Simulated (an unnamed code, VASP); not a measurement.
**Mo (Mo(100) film of 3 layers): VASP beside the unnamed code**

Aim: how closely do two programs agree when they are given the same cell, functional and k mesh? The cell is taken from a series of runs on this material, whose earlier steps may have relaxed, scaled, displaced or heated it; both programs get it as it stands.

Method: plane waves, with VASP 6.6.1 beside it; LDA, in the unnamed code.

## 1. The structure

The cell holds 3 atoms: 3 Mo. Cell: a = 3.150 Å, b = 3.150 Å, c = 14.150 Å, α = 90.0°, β = 90.0°, γ = 90.0°. It derives from Mo. Vacuum lies along c.

## 2. VASP: single point, LDA

A single point takes one fixed geometry, so differences don't come from the geometry; what else differs is listed under the comparison.

Lines of VASP's logs that name or quote its potential files are left out.

INCAR reads:

```
SYSTEM = Mo
PREC = Accurate
ENCUT = 400
EDIFF = 1E-06
NELM = 120
ISMEAR = 0
SIGMA = 0.1
LREAL = .FALSE.
ALGO = Normal
GGA = PW92
NBANDS = 27
LASPH = .TRUE.
LORBIT = 11
LWAVE = .FALSE.
LCHARG = .FALSE.
ISIF = 2
LDIPOL = .TRUE.
IDIPOL = 3
DIPOL = 0.5 0.5 0.5
LVHAR = .TRUE.
GGA_COMPAT = .FALSE.
NELMDL = -8
```

POSCAR reads:

```
Mo
1.0
    3.1500000000      0.0000000000      0.0000000000
    0.0000000000      3.1500000000      0.0000000000
    0.0000000000      0.0000000000     14.1500000000
Mo
3
Direct
    0.0000000000      0.0000000000      0.3886925800
    0.5000000000      0.5000000000      0.5000000000
    0.0000000000      0.0000000000      0.6113074200
```

KPOINTS reads:

```
Automatic mesh
0
Gamma
6 6 1
0 0 0
```

PAW data sets: Mo_sv (LDA family, release 64).

Command:

```
> mpirun -np 1 vasp_std
```

Numbers of over 12 decimals in the logs are rounded to 6 here.

The program printed:

```text
[banner, memory and clock lines left out]
running    1 mpi-ranks, on    1 nodes
 distrk:  each k-point on    1 cores,    1 groups
 distr:  one band on    1 cores,    1 groups

 POSCAR found type information on POSCAR Mo
 POSCAR found :  1 types and       3 ions
|                                                                             |
|               ----> ADVICE to this user running VASP <----                  |
|                                                                             |
|     You enforced a specific xc type in the INCAR file but a different       |
|     [... a line on the potential file left out ...]
|     I HOPE YOU KNOW WHAT YOU ARE DOING!                                     |
|                                                                             |

 LDA part: xc-table for (Slater(with rela. corr.)+PW92), standard interpolation
 POSCAR, INCAR and KPOINTS ok, starting setup
 FFT: planning ... GRIDC
 FFT: planning ... GRID_SOFT
 FFT: planning ... GRID
 WAVECAR not read
 entering main loop
       N       E                     dE             d eps       ncg     rms          rms(c)
DAV:   1     0.329410641845E+03    0.32941E+03   -0.24566E+04   748   0.115E+03
DAV:   2    -0.230441635394E+02   -0.35245E+03   -0.34767E+03   614   0.383E+02
DAV:   3    -0.340999180197E+02   -0.11056E+02   -0.10386E+02   704   0.563E+01
DAV:   4    -0.344705297727E+02   -0.37061E+00   -0.36522E+00   719   0.784E+00
DAV:   5    -0.344762389876E+02   -0.57092E-02   -0.56889E-02   719   0.937E-01
DAV:   6    -0.344764088481E+02   -0.16986E-03   -0.16980E-03   735   0.140E-01
DAV:   7    -0.344764104087E+02   -0.15606E-05   -0.15604E-05   687   0.170E-02
DAV:   8    -0.344764104660E+02   -0.57268E-07   -0.57193E-07   559   0.288E-03    0.190E+01
DAV:   9    -0.325252719671E+02    0.19511E+01   -0.21910E+01   655   0.265E+01    0.107E+01
DAV:  10    -0.323830069975E+02    0.14226E+00   -0.19243E+01   609   0.233E+01    0.873E+00
DAV:  11    -0.311710371473E+02    0.12120E+01   -0.71665E+00   633   0.126E+01    0.175E+00
DAV:  12    -0.311616262426E+02    0.94109E-02   -0.17309E-01   659   0.272E+00    0.137E+00
DAV:  13    -0.311473618343E+02    0.14264E-01   -0.67056E-02   642   0.152E+00    0.677E-01
DAV:  14    -0.311440131561E+02    0.33487E-02   -0.12069E-02   713   0.968E-01    0.109E-01
DAV:  15    -0.311438301401E+02    0.18302E-03   -0.69695E-04   767   0.147E-01    0.643E-02
DAV:  16    -0.311439361462E+02   -0.10601E-03   -0.10208E-03   680   0.181E-01    0.689E-02
DAV:  17    -0.311442719205E+02   -0.33577E-03   -0.32490E-04   683   0.123E-01    0.652E-02
DAV:  18    -0.311445242401E+02   -0.25232E-03   -0.51516E-04   651   0.166E-01    0.347E-02
DAV:  19    -0.311447503891E+02   -0.22615E-03   -0.84888E-05   636   0.633E-02    0.618E-03
DAV:  20    -0.311448288898E+02   -0.78501E-04   -0.89105E-06   518   0.141E-02    0.662E-03
DAV:  21    -0.311448781029E+02   -0.49213E-04   -0.12801E-05   480   0.167E-02    0.207E-03
DAV:  22    -0.311448823684E+02   -0.42655E-05   -0.13877E-06   399   0.567E-03    0.827E-04
DAV:  23    -0.311448829801E+02   -0.61168E-06   -0.18458E-07   349   0.243E-03
   1 F= -.31144883E+02 E0= -.31118307E+02  d E =-.531518E-01
```

Parts of OUTCAR (step 2):

```text
ion  position               nearest neighbor table
   1  0.000  0.000  0.389-   2 2.73   2 2.73   2 2.73   2 2.73   3 3.15
   2  0.500  0.500  0.500-   1 2.73   3 2.73   1 2.73   3 2.73   1 2.73   3 2.73   1 2.73   3 2.73

  LATTYP: Found a simple tetragonal cell.
 ALAT       =     3.1500000000
 C/A-ratio  =     4.4920634921

 Subroutine GETGRP returns: Found 16 space group operations
 (whereof 16 operations were pure point group operations)

The static configuration has the point symmetry D_4h.

 Found     10 irreducible k-points:

   k-points           NKPTS =     10   k-points in BZ     NKDIM =     10   number of bands    NBANDS=     27

   dimension x,y,z NGX =    24 NGY =   24 NGZ =   96
   dimension x,y,z NGXF=    48 NGYF=   48 NGZF=  192

   ENCUT  =  400.0 eV  29.40 Ry    5.42 a.u.   5.14  5.14 23.08*2*pi/ulx,y,z

   NELECT =      42.0000    total number of electrons

 k-points in reciprocal lattice and weights: Automatic mesh
   0.00000000  0.00000000  0.00000000       0.028
   0.16666667  0.00000000  0.00000000       0.111
   0.33333333  0.00000000  0.00000000       0.111
   0.50000000  0.00000000  0.00000000       0.056
   0.16666667  0.16666667  0.00000000       0.111
   0.33333333  0.16666667  0.00000000       0.222
   0.50000000  0.16666667  0.00000000       0.111
   0.33333333  0.33333333  0.00000000       0.111
   0.50000000  0.33333333  0.00000000       0.111
   0.50000000  0.50000000  0.00000000       0.028

 dipolmoment           0.000000      0.000000      0.000000 electrons x Angstroem

 average (electrostatic) potential at core
       1 -80.3650       2 -80.3930       3 -80.3650

 E-fermi :   1.3959

 k-point     1 :       0.0000    0.0000    0.0000
  band No.  band energies     occupation
    ...
     18       0.3865      2.00000
     19       0.3865      2.00000
     20       0.8618      2.00000
     21       1.1677      1.99875
     22       1.3561      1.42658
     23       1.5041      0.12619
     24       1.5041      0.12619
     25       1.7766      0.00000
     26       2.7530      0.00000
     27       3.8317      0.00000

 k-point     2 :       0.1667    0.0000    0.0000
  band No.  band energies     occupation
    ...
     18       0.0721      2.00000
     19       0.1457      2.00000
     20       0.3657      2.00000
     21       0.7403      2.00000
     22       1.4177      0.75802
     23       1.9424      0.00000
     24       1.9978      0.00000
     25       2.3242      0.00000
     26       2.5622      0.00000
     27       3.0095      0.00000

 k-point     3 :       0.3333    0.0000    0.0000
  band No.  band energies     occupation
    ...
     17      -0.7004      2.00000
     18      -0.4166      2.00000
     19       0.0741      2.00000
     20       0.5594      2.00000
     21       1.2515      1.95886
     22       1.6621      0.00017
     23       2.1034      0.00000
     24       2.1753      0.00000
     25       2.2834      0.00000
     26       2.4019      0.00000
    ...

  Total      -10.6715797    -10.6715797     -6.3487527      0.0000000      0.0000000      0.0000000
  in kB     -121.7760118   -121.7760118    -72.4471730      0.0000000      0.0000000      0.0000000
  external PRESSURE =    -105.3330655 kB  Pullay stress =       0.0000000 kB

  energy-cutoff  :      400.00
  volume of cell :      140.40
      direct lattice vectors                 reciprocal lattice vectors
     3.150000000  0.000000000  0.000000000     0.317460317  0.000000000  0.000000000
     0.000000000  3.150000000  0.000000000     0.000000000  0.317460317  0.000000000
     0.000000000  0.000000000 14.150000000     0.000000000  0.000000000  0.070671378

 POSITION                                       TOTAL-FORCE (eV/Angst)
 -----------------------------------------------------------------------------------
      0.00000      0.00000      5.50000        -0.000000     -0.000000      1.942436
      1.57500      1.57500      7.07500         0.000000      0.000000      0.000000
      0.00000      0.00000      8.65000         0.000000     -0.000000     -1.942436
 -----------------------------------------------------------------------------------
    total drift:                                0.000000      0.000000     -0.000000

  FREE ENERGIE OF THE ION-ELECTRON SYSTEM (eV)
  ---------------------------------------------------
  free  energy   TOTEN  =       -31.1448829801 eV

  energy  without entropy=      -31.0917311580  energy(sigma->0) =      -31.11830707

 vacuum level on the upper side and lower side of the slab         5.829         5.829

 total charge
# of ion       s       p       d       tot
------------------------------------------
    1        2.340   6.075   3.883  12.298
    2        2.389   6.190   3.894  12.473
    3        2.340   6.075   3.883  12.298
--------------------------------------------------
tot          7.068  18.340  11.661  37.069

[... 3 further parts left out ...]
```

The run ends at a pressure of -10.53 GPa, with forces up to 1.9 eV/Å.

## 3. The unnamed code: single point, LDA

The unnamed code runs on its default PAW (the set named soft_2) files.

The same cell, functional (in two slightly different forms), mesh and smearing now go to the unnamed code, which takes its cutoff from its data sets.

input.yaml reads:

```yaml
crystal:
  lattice:
    - [3.15, 0.0, 0.0]
    - [0.0, 3.15, 0.0]
    - [0.0, 0.0, 14.15]
  atoms:
    - { symbol: Mo, position: [0.0, 0.0, 0.38869258] }
    - { symbol: Mo, position: [0.5, 0.5, 0.5] }
    - { symbol: Mo, position: [0.0, 0.0, 0.61130742] }
  periodic: [true, true, false]
kpoints:
  mp_grid: { grid: [6, 6, 1] }
hamiltonian:
  xc: lda
scf:
  occupations: { method: gaussian, width: 0.1 }
output:
  forces: true
  stress: true
  eigenvalues: true
```

Command:

```
> dft run input.yaml --threads 4 --pin off --max-ram 16384MiB --backend cpu --events-out ev --progress --plain --runs-dir out
```

The program printed:

```text
Warning: crystal.periodic: the lattice vector that does not repeat stood 0.000° off the slab's normal, 14.150 Å along it as the deck builds it. The run solves the slab on a vector along the normal, 30.100 Å long, with every atom where it was (on the deck's vector they left 11.00 Å outside them, and the widest stretch free of ions among them is 1.57 Å). A fractional position that the run reports is one of the run's ce [...]
crystal.periodic: the lattice vector that does not repeat stood 0.000° off the slab's normal, 14.150 Å along it as the deck builds it. The run solves the slab on a vector along the normal, 30.100 Å long, with every atom where it was (on the deck's vector they left 11.00 Å outside them, and the widest stretch free of ions among them is 1.57 Å). A fractional position that the run reports is one of the run's cell, which [...]
Engine: dft, aarch64-unknown-linux-gnu
Pseudopotentials: kind: paw
Pseudopotential: Mo, paw, valence charge 14, recommended cutoff 420 eV (normal), Mo.paw
Functional definition: SPW92
  exchange = slater_x
  correlation = pw_c
Crystal: 3 atoms, lattice volume = 298.667 Å³
Basis set: ecut = 420 eV, 5885 PW (Γ)
Bands: 26, of which v1, the nominal top of the filled ones, is band 21 counted from 1 (20 counted from 0)
Symmetry: 16 space group operations
Space group: P4/mmm (ITA 123), of the structure as read, at distance tolerance 6.7e-5 Å
k-points: 10 of 36
Non-local potential: Mo, projectors of the file, l = 0: 3, l = 1: 2, l = 2: 2, l = 3: 1
PAW form: soft (Blöchl's): semilocal exchange-correlation on the pseudo side does not see the compensation charge
PAW frozen core: Mo, regenerated for the run's functional, and the local potential with it (the file was generated under x = pbe(κ = 0.804, μ = 0.219515), c = pbe(β = 0.066725))
PAW one-centre angular grid: Mo, 590 points (default); XC on 64 Gauss nodes
Initial density: superposition of atomic densities (neutral atoms: chi_scale 0, normalization atom), corrected by the library's trained network
Initial wavefunctions: pseudopotential atomic-orbital guess
Functional: x = slater, c = lda
SCF iter   1: F=—  HF=-14523.304571 eV  |F-HF|=—  |Δ(HF+E_count)|=         —  Δρ=5.27e-3  dr2=1.01e-1  ethr=1.77e-3  ⟨swp⟩=10.3  Hψ=1668  notcnv=0
preconditioner: auto → LDOS  [metal: Δε(μ)=0.024 eV  Ē_g=3.166 eV  σ=0.100 eV  W_gap=0.14  n_scr=18 (ndim 8)  ℏωp=9.1 eV  f_vac=0.747  D(μ)=10.18/eV (n_scr^D=82)  β→1.0]
SCF iter   2: F=—  HF=-14523.290887 eV  |F-HF|=—  |Δ(HF+E_count)|=   1.37e-2  Δρ=3.09e-3  dr2=2.19e-2  ethr=2.41e-4  ⟨swp⟩=3.6  Hψ=664  notcnv=0  defer=3
SCF iter   3: F=—  HF=-14523.287366 eV  |F-HF|=—  |Δ(HF+E_count)|=   3.52e-3  Δρ=9.31e-4  dr2=4.36e-3  ethr=5.21e-5  ⟨swp⟩=3.2  Hψ=514  notcnv=0  defer=3
SCF iter   4: F=—  HF=-14523.286869 eV  |F-HF|=—  |Δ(HF+E_count)|=   4.97e-4  Δρ=3.33e-4  dr2=5.90e-4  ethr=1.04e-5  ⟨swp⟩=2.4  Hψ=377  notcnv=0  defer=3
SCF iter   5: F=—  HF=-14523.286944 eV  |F-HF|=—  |Δ(HF+E_count)|=   7.43e-5  Δρ=1.00e-4  dr2=7.04e-5  ethr=1.41e-6  ⟨swp⟩=3.1  Hψ=499  notcnv=0  defer=3
SCF iter   6: F=—  HF=-14523.287149 eV  |F-HF|=—  |Δ(HF+E_count)|=   2.05e-4  Δρ=4.70e-5  dr2=1.12e-5  ethr=1.68e-7  ⟨swp⟩=3.6  Hψ=527  notcnv=0  defer=3
SCF iter   7: F=—  HF=-14523.287150 eV  |F-HF|=—  |Δ(HF+E_count)|=   7.37e-7  Δρ=1.82e-5  dr2=2.38e-6  ethr=2.67e-8  ⟨swp⟩=3.2  Hψ=487  notcnv=0  defer=3
SCF iter   8: F=—  HF=-14523.287151 eV  |F-HF|=—  |Δ(HF+E_count)|=   1.44e-6  Δρ=6.93e-6  dr2=2.46e-7  ethr=5.67e-9  ⟨swp⟩=2.6  Hψ=419  notcnv=0  defer=3
SCF iter   9: F=-14523.287152 eV  HF=-14523.287152 eV  |F-HF|=1.09e-7  |Δ(HF+E_count)|=   3.69e-7  Δρ=3.55e-6  dr2=5.30e-8  ethr=2.38e-10  ⟨swp⟩=12.6  Hψ=1516  notcnv=0
SCF 1 converged in 9 iterations: F = -14523.287152 eV  dr2 = 5.30e-8
  greatest PAW one-centre occupation: 0.999 electrons in one spin orbital (limit 2), on the Mo atom at site 1 (counted from 0), in its partial waves of l = 0
SCF converged after 9 iterations
Free energy (F): -14523.287152 eV
Harris-Foulkes:  -14523.287152 eV  (|F-HF|=1.09e-7)
Internal energy: -14523.234219 eV  (E = F + TS)
E sigma→0 (E₀):  -14523.260685 eV
Entropy (-TS):   -0.052933 eV (-17.644 meV/atom)
Fermi energy:    -4.445010 eV
--- Per-component energies (eV) ---
  E_band       = -1222.368401
  E_kinetic    = 1311.797784
  E_local      = -98639.495611  (includes V_loc(G=0)·N_el)
  E_nonlocal   = 447.040399
  E_hartree    = 48387.974606
  E_xc         = -538.764905
  E_vxc        = -674.866181  (∫ρ·V_xc dr)
  E_paw        = -9268.577505  (= ΣΔE_a)
  E_vpaw       = -442.813583  (= ΣTr[D̂ρ^β])
  E_aug_tail   = 0.000092  (compensation charges beyond the density's cutoff)
  E_ewald      = 43775.372473
  E_core_change = 1.418449  (= ΣΔE_core)
  E_smearing   = -0.052933  (= −TS)
  E_closure    = 0.000000  (closes the sum)
  Σ components = -14523.287152   (vs F -14523.287152, Δ=0.00e0)
--- Forces (eV/Å), atoms counted from 1 ---
  atom   1  Mo    -0.00000000     0.00000000     1.98367417
  atom   2  Mo    -0.00000000     0.00000000     0.00000000
  atom   3  Mo    -0.00000000     0.00000000    -1.98367417
  max |Σ_I F_I| component: 2.22e-16 eV/Å
--- 2D stress c σ (N/m, compression-positive) ---
      -17.177957      -0.000000       0.000000
       -0.000000     -17.177957      -0.000000
        0.000000       0.000000       0.000000
  P = ½ c Tr σ = -17.1780 N/m
--- Band table (eV; the first three rows and the last of 10) ---
  k-point 0: bands = [... 17 lower, -5.4509, -5.4509, -4.9738, -4.6752, -4.4835, -4.3343, -4.3343, -4.0631, ... 1 higher]
  k-point 1: bands = [... 17 lower, -5.7625, -5.6904, -5.4717, -5.0993, -4.4253, -3.8977, -3.8425, -3.5138, ... 1 higher]
  k-point 2: bands = [... 17 lower, -6.2508, -5.7630, -5.2787, -4.6000, -4.1781, -3.7361, -3.6706, -3.5544, ... 1 higher]
  k-point 9: bands = [... 17 lower, -6.2429, -6.2429, -3.3507, -3.3507, -3.1244, -3.0410, -2.2799, -2.0961, ... 1 higher]
```

It took 2 s on 4 threads of Arm Neoverse V1, shared host; peak memory 0.54 GiB.

The column dr2 measures how far the density is from self-consistency, as an energy; F and HF (Harris–Foulkes) agree once it is small.

## 4. Comparison

Known differences besides the potentials themselves: the unnamed code cuts the interaction across the vacuum, VASP repeats the sheet with a dipole correction (LDIPOL); the cutoff is 420 eV in the unnamed code and 400 eV in VASP; VASP's log shows a relativistic correction to its local exchange, the unnamed code's none. Total energies have different zeros and are not compared.

Forces (eV/Å; atoms numbered as in POSCAR):

| atom | unnamed code x, y, z | VASP x, y, z |
| --- | --- | --- |
| Mo1 | 0.000, 0.000, 1.984 | 0.000, 0.000, 1.942 |
| Mo2 | 0.000, 0.000, 0.000 | 0.000, 0.000, 0.000 |
| Mo3 | 0.000, 0.000, -1.984 | 0.000, 0.000, -1.942 |

The forces differ by 19 meV/Å r.m.s., which is 2.1 % of the r.m.s. force of 0.916 eV/Å (both taken over all components). Where the cell holds vacuum, a pressure given here is an average over it and none of the material.

## 5. Outcome

| Property | Result |
| --- | --- |
| r.m.s. force difference (single point, LDA) | 2.1 % of the r.m.s. force |

In words: The r.m.s. force difference is 2.1 % of the r.m.s. force (single point, LDA), within the 3 % picked in this series as the mark of a large difference. How closely two codes agree says nothing of how well the functional describes the real material.

[Lines on the potential files, build, host, timing and source positions are cut from VASP's logs without a mark.]

[Logs are printed without paths, hosts, clocks, repeated set-up lines and the standing remarks that a program may print on its own settings, such as how far it seeks lower states.]

[Hosts, paths, dates, database ids (printed as entryN), source tags and the programs' standing remarks are cut or masked in the printed files.]

[VASP runs that did not converge can be left out without a line of their own.]
